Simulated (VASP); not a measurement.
# Ti3Pd: single point with PBE

Ti3Pd:

```xyz
4
Lattice="4.0368 0.0000 0.0000 0.0000 4.0368 0.0000 0.0000 0.0000 4.0368" Properties=species:S:1:pos:R:3 pbc="T T T"
Ti    2.0184    0.0000    0.0000
Ti    0.0000    2.0184    0.0000
Ti    0.0000    0.0000    2.0184
Pd    2.0184    2.0184    2.0184
```

The cell was built by a generator and needn't be a form met in nature.

```yaml
Program: VASP 6.6.1
Task: single point
Functional: PBE
Potentials_or_basis: VASP PAW PBE potentials, release 64 (Ti_sv, Pd)
Cutoff: 520 eV
k_mesh: 12 × 12 × 12
Occupations: gaussian, width 0.1 eV
Spin: no spin polarisation
Dipole_correction: no
Further_INCAR_settings: ALGO = Fast; EDIFF = 1e-06; NBANDS = 31
```

| Property | Result |
| --- | --- |
| Pressure | -0.2 GPa |
| Band gap on the k mesh | none (metal or under the smearing width) |

Levels at points of the mesh, in eV from the Fermi level:
| k point | band 20 | band 21 | band 22 | band 23 | band 24 | band 25 | band 26 | band 27 |
| --- | --- | --- | --- | --- | --- | --- | --- | --- |
| (0.00, 0.00, 0.00) | -0.33 | -0.33 | -0.33 | 0.62 | 0.62 | 2.57 | 2.57 | 2.57 |
| (0.50, 0.00, 0.00) | -1.74 | -0.73 | -0.59 | -0.59 | 0.92 | 0.92 | 1.11 | 1.30 |
| (0.50, 0.50, 0.00) | -2.27 | -1.07 | -0.62 | -0.42 | -0.15 | -0.15 | 1.21 | 1.21 |
| (0.50, 0.50, 0.50) | -0.69 | -0.69 | 0.51 | 0.51 | 0.51 | 0.65 | 0.65 | 0.65 |

It took 2.5 min on 1 thread of Intel(R) Xeon(R) 6975P-C (Granite Rapids), with other jobs on the host, peak memory 0.27 GiB.
